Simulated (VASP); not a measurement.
```yaml
crystal:
  lattice:
    - [0.00000, 3.53824, 3.53824]
    - [3.53824, 0.00000, 3.53824]
    - [3.53824, 3.53824, 0.00000]
  atoms:
    - { symbol: Cs, position: [0.00000, 0.00000, 0.00000] }
    - { symbol: Cl, position: [0.50000, 0.50000, 0.50000] }
```

The numbers are results of PBE GGA, VASP's PBE PAW potentials (set 64) (plane waves; VASP), not measurements. Settings: 400 eV cut-off, Gaussian smearing of 0.050 eV, potentials Cs_sv Cl.

Unless said otherwise, spin-orbit coupling is left out, though it shifts the bands of the heavy elements here.

Q: Give the energies of bands 3 to 11 at the high-symmetry points, in eV from the valence-band maximum.

A: 
| band | Γ | X | U | L | W |
|---|---|---|---|---|---|
| 3 | -5.73 | -6.10 | -6.04 | -5.84 | -5.99 |
| 4 | -5.73 | -5.88 | -5.86 | -5.75 | -5.99 |
| 5 | -5.73 | -5.88 | -5.83 | -5.75 | -5.76 |
| 6 | -0.01 | -0.03 | -0.24 | -0.60 | -0.36 |
| 7 | -0.01 | 0.00 | -0.15 | -0.33 | -0.03 |
| 8 | -0.01 | 0.00 | -0.04 | -0.33 | -0.03 |
| 9 | 4.83 | 5.53 | 6.20 | 6.87 | 6.85 |
| 10 | 7.01 | 7.24 | 7.86 | 7.70 | 6.85 |
| 11 | 7.01 | 8.87 | 7.94 | 8.61 | 7.94 |

The gap is indirect, 4.83 eV, from the valence maximum at X to the conduction minimum at Γ.

The structure comes from a computed database's CsCl entry (Fm-3m); how it stands against other phases isn't given here. It was relaxed first.
